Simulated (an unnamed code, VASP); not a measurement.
# Cross-check of CrTe2 between VASP and the unnamed code, part 3 of 3

Aim: how closely do two programs agree when they are given the same cell, functional and k mesh? The cell is taken from a series of runs on this material, whose earlier steps may have relaxed, scaled, displaced or heated it; both programs get it as it stands.

VASP 6.6.1 and the unnamed code.

So far: Set-up; the unnamed code: zone-centre phonons, PBEsol; VASP: zone-centre phonons, PBEsol.

## Step 3: VASP: zone-centre phonons, PBEsol (continued)

Level of this step: PBEsol, no spin polarisation; plane waves and PAW (Cr_pv, Te) (VASP).

Numbers of over 12 decimals in the logs are rounded to 6 here.

From OUTCAR (step 3):

```text
ion  position               nearest neighbor table
   1  0.333  0.667  0.323-   2 2.60   2 2.60   2 2.60   3 2.60   3 2.60   3 2.60
   2  0.667  0.333  0.377-   1 2.60   1 2.60   1 2.60   3 3.40
   3  0.667  0.333  0.268-   1 2.60   1 2.60   1 2.60   2 3.40

  LATTYP: Found a hexagonal cell.
 ALAT       =     3.4144139457
 C/A-ratio  =     9.0791569192

 Subroutine GETGRP returns: Found 12 space group operations
 (whereof  6 operations were pure point group operations)

The static configuration has the point symmetry C_3v.
 The point group associated with its full space group is D_3h.

 Found     19 irreducible k-points:

   k-points           NKPTS =     19   k-points in BZ     NKDIM =     19   number of bands    NBANDS=     18

   dimension x,y,z NGX =    28 NGY =   28 NGZ =  240
   dimension x,y,z NGXF=    56 NGYF=   56 NGZF=  480

   ENCUT  =  500.0 eV  36.75 Ry    6.06 a.u.   6.23  6.23 56.52*2*pi/ulx,y,z

   NELECT =      24.0000    total number of electrons

 k-points in reciprocal lattice and weights: Automatic mesh
   0.00000000  0.00000000  0.00000000       0.007
   0.08333333  0.00000000  0.00000000       0.042
   0.16666667  0.00000000  0.00000000       0.042
   0.25000000  0.00000000  0.00000000       0.042
   0.33333333  0.00000000  0.00000000       0.042
   0.41666667  0.00000000  0.00000000       0.042
   0.50000000  0.00000000  0.00000000       0.021
   0.08333333  0.08333333  0.00000000       0.042
   0.16666667  0.08333333  0.00000000       0.083
[...]
0.33333333  0.25000000  0.00000000       0.083
   0.33333333  0.33333333  0.00000000       0.014

 average (electrostatic) potential at core
       1 -78.1984       2 -96.0636       3 -96.0636

  Total       -0.0125347     -0.0125347      0.0266437     -0.0000000      0.0000000      0.0000000
  in kB       -0.0641652     -0.0641652      0.1363893     -0.0000000      0.0000000      0.0000000
  external PRESSURE =       0.0026863 kB  Pullay stress =       0.0000000 kB

  energy-cutoff  :      500.00
  volume of cell :      312.99
      direct lattice vectors                 reciprocal lattice vectors
     3.414413946  0.000000000  0.000000000     0.292876030  0.169092055  0.000000000
    -1.707206973  2.956969216  0.000000000     0.000000000  0.338184109  0.000000000
     0.000000000  0.000000000 31.000000000     0.000000000  0.000000000  0.032258065

 POSITION                                       TOTAL-FORCE (eV/Angst)
 -----------------------------------------------------------------------------------
     -0.00000      1.97131     10.00000         0.000000     -0.000000      0.000000
      1.70721      0.98566     11.69828        -0.000000      0.000000      0.012915
      1.70721      0.98566      8.30172         0.000000      0.000000     -0.012915
 -----------------------------------------------------------------------------------
    total drift:                                0.000000     -0.000000      0.000094

 MACROSCOPIC STATIC DIELECTRIC TENSOR (including local field effects in DFT)
 ------------------------------------------------------
           6.768176     0.000000     0.000000
           0.000000     6.768176     0.000000
           0.000000     0.000000     1.248393
 ------------------------------------------------------

 PIEZOELECTRIC TENSOR (including local field effects)  for field in x, y, z        (C/m^2)
          XX          YY          ZZ          XY          YZ          ZX
  --------------------------------------------------------------------------------
  x     0.00000    -0.00000    -0.00000     0.13570     0.00000     0.00000
  y     0.13570    -0.13570     0.00000    -0.00000     0.00000     0.00000
  z    -0.00000     0.00000     0.00000     0.00000    -0.00000     0.00000

 BORN EFFECTIVE CHARGES (including local field effects) (in |e|, cummulative output)
 ---------------------------------------------------------------------------------
 ion    1
    1    -4.20121    -0.00000     0.00000
    2    -0.00000    -4.20121     0.00000
    3     0.00000    -0.00000    -0.19225
 ion    2
    1     2.10061     0.00000     0.00000
    2     0.00000     2.10061     0.00000
    3    -0.00000     0.00000     0.09613
 ion    3
    1     2.10061     0.00000     0.00000
    2     0.00000     2.10061    -0.00000
    3     0.00000     0.00000     0.09613

 Eigenvectors and eigenvalues of the dynamical matrix
 ----------------------------------------------------

   1 f  =   10.379076 THz    65.213658 2PiTHz  346.208709 cm-1    42.924390 meV
             X         Y         Z           dx          dy          dz
     -0.000000  1.971313 10.000000    -0.000000    0.000000    0.911485
      1.707207  0.985656 11.698281     0.000000   -0.000000   -0.290856
      1.707207  0.985656  8.301719     0.000000   -0.000000   -0.290856

   2 f  =    8.228482 THz    51.701077 2PiTHz  274.472614 cm-1    34.030252 meV
             X         Y         Z           dx          dy          dz
     -0.000000  1.971313 10.000000    -0.716070   -0.563881    0.000000
      1.707207  0.985656 11.698281     0.228569    0.179990   -0.000000
      1.707207  0.985656  8.301719     0.228569    0.179990    0.000000

   3 f  =    8.228482 THz    51.701077 2PiTHz  274.472614 cm-1    34.030252 meV
             X         Y         Z           dx          dy          dz
     -0.000000  1.971313 10.000000     0.563881   -0.716070    0.000000
      1.707207  0.985656 11.698281    -0.179990    0.228569   -0.000000
      1.707207  0.985656  8.301719    -0.179990    0.228569   -0.000000

   4 f  =    5.014167 THz    31.504943 2PiTHz  167.254623 cm-1    20.736921 meV
             X         Y         Z           dx          dy          dz
     -0.000000  1.971313 10.000000     0.000000    0.000000    0.000000
      1.707207  0.985656 11.698281    -0.000000   -0.000000   -0.707107
      1.707207  0.985656  8.301719     0.000000    0.000000    0.707107

   5 f  =    3.218219 THz    20.220668 2PiTHz  107.348239 cm-1    13.309479 meV
             X         Y         Z           dx          dy          dz
     -0.000000  1.971313 10.000000    -0.000000    0.000000   -0.000000
      1.707207  0.985656 11.698281    -0.555543   -0.437461   -0.000000
      1.707207  0.985656  8.301719     0.555543    0.437461   -0.000000

   6 f  =    3.218219 THz    20.220668 2PiTHz  107.348239 cm-1    13.309479 meV
             X         Y         Z           dx          dy          dz
     -0.000000  1.971313 10.000000     0.000000    0.000000   -0.000000
      1.707207  0.985656 11.698281     0.437461   -0.555543   -0.000000
      1.707207  0.985656  8.301719    -0.437461    0.555543   -0.000000

   7 f/i=    0.000228 THz     0.001431 2PiTHz    0.007597 cm-1     0.000942 meV
             X         Y         Z           dx          dy          dz
     -0.000000  1.971313 10.000000    -0.296933    0.284801   -0.000000
      1.707207  0.985656 11.698281    -0.465121    0.446119   -0.000000
      1.707207  0.985656  8.301719    -0.465121    0.446119   -0.000000

   8 f/i=    0.000228 THz     0.001431 2PiTHz    0.007597 cm-1     0.000942 meV
             X         Y         Z           dx          dy          dz
     -0.000000  1.971313 10.000000     0.284801    0.296933   -0.000000
      1.707207  0.985656 11.698281     0.446119    0.465121   -0.000000
      1.707207  0.985656  8.301719     0.446119    0.465121   -0.000000

   9 f/i=    0.000903 THz     0.005675 2PiTHz    0.030127 cm-1     0.003735 meV
             X         Y         Z           dx          dy          dz
     -0.000000  1.971313 10.000000    -0.000000   -0.000000   -0.411333
      1.707207  0.985656 11.698281    -0.000000   -0.000000   -0.644517
      1.707207  0.985656  8.301719    -0.000000   -0.000000   -0.644517

 MACROSCOPIC STATIC DIELECTRIC TENSOR IONIC CONTRIBUTION
 ------------------------------------------------------
           0.852722     0.000000     0.000000
           0.000000     0.852722     0.000000
           0.000000     0.000000     0.001122
 ------------------------------------------------------

 ELASTIC MODULI CONTR FROM IONIC RELAXATION (kBar)
 Direction    XX          YY          ZZ          XY          YZ          ZX
 --------------------------------------------------------------------------------
 XX         -50.7573    -28.2332   -123.5853     -0.0000      0.0000      0.0000
 YY         -28.2332    -50.7573   -123.5853     -0.0000     -0.0000     -0.0000
 ZZ        -123.5853   -123.5853   -386.7125     -0.0000     -0.0000      0.0000
 XY          -0.0000     -0.0000     -0.0000    -11.2620     -0.0000      0.0000
 YZ           0.0000     -0.0000     -0.0000     -0.0000   -163.8969     -0.0000
 ZX           0.0000     -0.0000      0.0000      0.0000     -0.0000   -121.9386
 --------------------------------------------------------------------------------

 PIEZOELECTRIC TENSOR IONIC CONTR  for field in x, y, z        (C/m^2)
          XX          YY          ZZ          XY          YZ          ZX
  --------------------------------------------------------------------------------
  x     0.00000    -0.00000    -0.00000     0.09221     0.00000    -0.00000
  y     0.09221    -0.09221    -0.00000    -0.00000     0.00000    -0.00000
  z    -0.00000    -0.00000    -0.00000     0.00000    -0.00000     0.00000
```

This run has no spin polarisation, so a moment on Cr, if there is one, isn't seen. With a direct gap this small, the dielectric response converges slowly with the mesh, so tensor and charges are uncertain; a mesh that holds the point of the least gap tends to give too large a tensor.

## Step 4: Side by side

Known differences besides the potentials themselves: fixed occupations in the unnamed code, narrow Gaussian smearing in VASP; the unnamed code cuts the interaction across the vacuum, VASP repeats the sheet without a dipole correction; VASP's response is taken on the typed mesh, the unnamed code refines its own for the field response alone; the data sets hold 46 valence electrons in the unnamed code (on its PAW soft_1 files) and 24 in VASP; the cutoff is 420 eV in the unnamed code and 500 eV in VASP; the unnamed code makes its cores anew for this functional, VASP keeps those of its PBE data sets. Total energies have different zeros and are not compared.

Both answers:

```
                  quantity  unnamed  VASP  difference
optical mode 1 to 2 (cm⁻¹)   107.6  107.3     +0.27 %
     optical mode 3 (cm⁻¹)   166.9  167.3     -0.20 %
optical mode 4 to 5 (cm⁻¹)   275.3  274.5     +0.32 %
     optical mode 6 (cm⁻¹)   346.1  346.2     -0.03 %
```

Not compared: the dielectric constant (it scales with the vacuum, whose height the programs need not share). Modes are paired by rising frequency, not by their patterns, so a pair may set unlike modes beside each other; they are those without the splitting of longitudinal modes. Where the cell holds vacuum, a pressure given here is an average over it and none of the material.

## Step 5: Summary of results

* r.m.s. difference of the optical zone-centre modes, each program's sorted by frequency (zone-centre phonons, PBEsol): 0.55 cm⁻¹

In words: The r.m.s. difference of the optical zone-centre modes, each program's sorted by frequency is 0.55 cm⁻¹ (zone-centre phonons, PBEsol). The data sets hold unlike numbers of valence electrons (46 in the unnamed code and 24 in VASP), so part of the differences may come from the potentials. How closely two codes agree says nothing of how well the functional describes the real material.

What the underlying runs cost (PBEsol, CrTe2, 3 atoms, k-mesh 12×12×1), on shared hosts:

| program | run | cutoff | hardware | wall time |
| --- | --- | --- | --- | --- |
| VASP | DFPT phonons and dielectric response | 500 eV | 2 MPI ranks of Intel Xeon Platinum 8259CL at 2.50GHz (Skylake/Cascade Lake) | not given |
| unnamed code | DFPT phonons and Raman tensors | 420 eV | 8 threads of Arm Neoverse V1 | 13 min |

[Lines on the potential files, build, host, timing and source positions are cut from VASP's logs without a mark.]

[Logs are printed without paths, hosts, clocks, repeated set-up lines and the standing remarks that a program may print on its own settings, such as how far it seeks lower states.]

[Hosts, paths, dates, database ids (printed as entryN), source tags and the programs' standing remarks are cut or masked in the printed files.]

[VASP runs that did not converge can be left out without a line of their own.]
